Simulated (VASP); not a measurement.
A periodic (110) film of SiC (zinc blende) under uniaxial in-plane strain along [001], the other in-plane axis held fixed, normal axis and ions relaxed with PBEsol. Gaps from mBJ in VASP (PAW), over mesh and path in the film cell's folded zone.

| strain (%) | gap (eV) |
|---|---|
| -1 | 2.216 |
| +1 | 2.269 |

Problem. Take the line through the two rows and predict the gap at +2 %.

Solution. The slope is 0.026 eV per cent, which gives 2.243 + (0.026)(+2) = 2.30 eV. The run gave 2.20 eV, -0.10 eV from the line, so the dependence isn't linear over this range; another valley or band may have taken over.

The compound is SiC in the zinc blende structure. The cell was not relaxed at this level.
